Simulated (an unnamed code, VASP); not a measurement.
Two plane-wave programs on BiBH2

INCAR

```
SYSTEM = BiBH2
ALGO = Fast ; DIPOL = 0.5 0.5 0.495
EDIFF = 1E-7 ; EDIFFG = -0.01
ENCUT = 520 ; GGA = PE
IBRION = 2 ; IDIPOL = 3
ISIF = 2 ; ISMEAR = 0
IVDW = 12 ; LASPH = .TRUE.
LCHARG = .FALSE. ; LDIPOL = .TRUE.
LREAL = .FALSE. ; LWAVE = .FALSE.
NELM = 100 ; NSW = 60
PREC = Accurate ; SIGMA = 0.02
```

Contents of KPOINTS:

```
k-points
0
G
  9 9 1
  0 0 0
```

The input POSCAR:

```
BiBH2
1.0
    4.1705969810      0.0000000000      0.0000000000
   -2.0852984905      3.6118429345      0.0000000000
    0.0000000000      0.0000000000     32.0000000000
B Bi H
1 1 2
Direct
    0.3333333333      0.6666666667      0.5098563335
    0.6666666667      0.3333333333      0.4893688621
    0.3333333333      0.6666666667      0.5475231939
    0.6666666667      0.3333333333      0.4332516107
```

Input for the unnamed code:

```yaml
crystal:
  lattice:
    - [4.170596981, 0.0, 0.0]
    - [-2.0852984905, 3.6118429345, 0.0]
    - [0.0, 0.0, 32.0]
  atoms:
    - { symbol: B, position: [0.3333333333, 0.6666666667, 0.5098563335] }
    - { symbol: Bi, position: [0.6666666667, 0.3333333333, 0.4893688621] }
    - { symbol: H, position: [0.3333333333, 0.6666666667, 0.5475231939] }
    - { symbol: H, position: [0.6666666667, 0.3333333333, 0.4332516107] }
  periodic: [true, true, false]
basis:
  ecutwfc: 420
kpoints:
  mp_grid: { grid: [9, 9, 1] }
  band_path:
    path:
      - [0, 0, 0]
      - [0.5, 0, 0]
      - [0.333333333333, 0.333333333333, 0]
      - [0, 0, 0]
    npoints: 8
hamiltonian:
  xc: pbe
  dispersion: d3bj
scf:
  occupations: { method: gaussian, width: 0.02 }
output:
  forces: true
  stress: true
  eigenvalues: true
relax:
  adjacent_minimum: "off"
  f_tol: 0.01
  max_steps: 40
```

Change from the starting cell: biaxial strain +0.070, atoms relaxed.

Alike in both runs: task relaxation of the atoms; functional PBE; dispersion D3(BJ); k mesh 9 × 9 × 1; occupations gaussian, width 0.02 eV; no spin polarisation.

|  | VASP | unnamed code |
| --- | --- | --- |
| version | VASP 6.6.1 | unnamed code |
| potentials or method | VASP PAW PBE potentials, release 64 (B, Bi_d, H) | scalar-relativistic, plane waves, PAW |
| plane-wave cutoff (eV) | 520 | 420 |
| valence electrons in the cell | 20 | 20 |

```tsv
	VASP	unnamed code	unnamed code less VASP
gap on the k mesh at the Fermi level, each at its own relaxed structure (eV)	0.54	0.54	+0.003
energy change over the relaxation (meV/atom)	-3	-3	0.0
```

The unnamed code warned: «stress_scf_threshold_loose».

Caveats: spin-orbit coupling is left out, which as a rule narrows the gap of such compounds by several tenths of an eV.
